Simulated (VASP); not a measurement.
All values below come from PBE GGA, VASP's PBE PAW potentials (set 64) (plane waves; VASP).

A VASP calculation is set up with these files.

File KPOINTS:
```
Regular mesh
0
Gamma
  10 10 10
0 0 0
```

INCAR:
```
SYSTEM  =  Mg2Ge
PREC  =  Accurate; ENCUT  =  400; LREAL  =  .FALSE.
LASPH  =  .TRUE.
EDIFF  =  1E-6; NELM  =  100; ALGO  =  Normal
LMAXMIX  =  4
ISMEAR  =  0; SIGMA  =  0.05
GGA  =  PE
ISIF  =  2
LWAVE  =  .FALSE.; LCHARG  =  .FALSE.
```

POSCAR:
```
Mg2Ge
3.25890
  0.0000000000   1.0000000000   1.0000000000
  1.0000000000   0.0000000000   1.0000000000
  1.0000000000   1.0000000000   0.0000000000
Mg Ge
2 1
Cart
  0.5000000000   0.5000000000   0.5000000000
  1.5000000000   1.5000000000   1.5000000000
  0.0000000000   0.0000000000   0.0000000000
```

POTCAR, in this order: Mg Ge_d (PBE.64 set). Program: vasp_std.

The run wrote:

**OSZICAR**
```
       N       E                     dE             d eps       ncg     rms          rms(c)
DAV:   1     0.720118223889E+02    0.72012E+02   -0.80064E+03  1257   0.193E+03
DAV:   2    -0.686736648395E-01   -0.72080E+02   -0.69661E+02  1257   0.372E+02
DAV:   3    -0.857566046295E+01   -0.85070E+01   -0.84471E+01  1552   0.914E+01
DAV:   4    -0.881325749613E+01   -0.23760E+00   -0.23745E+00  1402   0.162E+01
DAV:   5    -0.881888215298E+01   -0.56247E-02   -0.56246E-02  1608   0.264E+00    0.314E+00
DAV:   6    -0.841543916635E+01    0.40344E+00   -0.60260E-01  1502   0.426E+00    0.162E+00
DAV:   7    -0.833881888657E+01    0.76620E-01   -0.27935E-01  1517   0.368E+00    0.542E-01
DAV:   8    -0.833954575915E+01   -0.72687E-03   -0.18034E-02  1487   0.233E+00    0.120E-01
DAV:   9    -0.833940621356E+01    0.13955E-03   -0.15260E-03  1537   0.743E-01    0.271E-02
DAV:  10    -0.833942760461E+01   -0.21391E-04   -0.94717E-05  1332   0.744E-02    0.114E-02
DAV:  11    -0.833943553334E+01   -0.79287E-05   -0.15295E-05  1367   0.398E-02    0.346E-03
DAV:  12    -0.833943563640E+01   -0.10306E-06   -0.20371E-06  1259   0.162E-02
   1 F= -.83394356E+01 E0= -.83394341E+01  d E =-.299695E-05
```

File OUTCAR:
```
------------------------ aborting loop because EDIFF is reached ----------------------------------------
  FORCE on cell =-STRESS in cart. coord.  units (eV):
  Direction    XX          YY          ZZ          XY          YZ          ZX
  --------------------------------------------------------------------------------------
  Total       -0.9840212     -0.9840212     -0.9840212      0.0000000      0.0000000     -0.0000000
  in kB      -22.7757116    -22.7757116    -22.7757116      0.0000000      0.0000000     -0.0000000
  external PRESSURE =     -22.7757116 kB  Pullay stress =       0.0000000 kB
  volume of cell :       69.22
      direct lattice vectors                 reciprocal lattice vectors
     0.000000000  3.258900000  3.258900000    -0.153426003  0.153426003  0.153426003
     3.258900000  0.000000000  3.258900000     0.153426003 -0.153426003  0.153426003
     3.258900000  3.258900000  0.000000000     0.153426003  0.153426003 -0.153426003
  FREE ENERGIE OF THE ION-ELECTRON SYSTEM (eV)
  ---------------------------------------------------
  free  energy   TOTEN  =        -8.3394356364 eV

  energy  without entropy=       -8.3394326394  energy(sigma->0) =       -8.33943414
```
(Selected blocks of OUTCAR.)

The compound is Mg2Ge in the antifluorite structure. The cell was not relaxed at this level. The run is one of a series of settings (KPOINTS 10×10×10 Γ-centred mesh against the base run), some of them coarse on purpose.
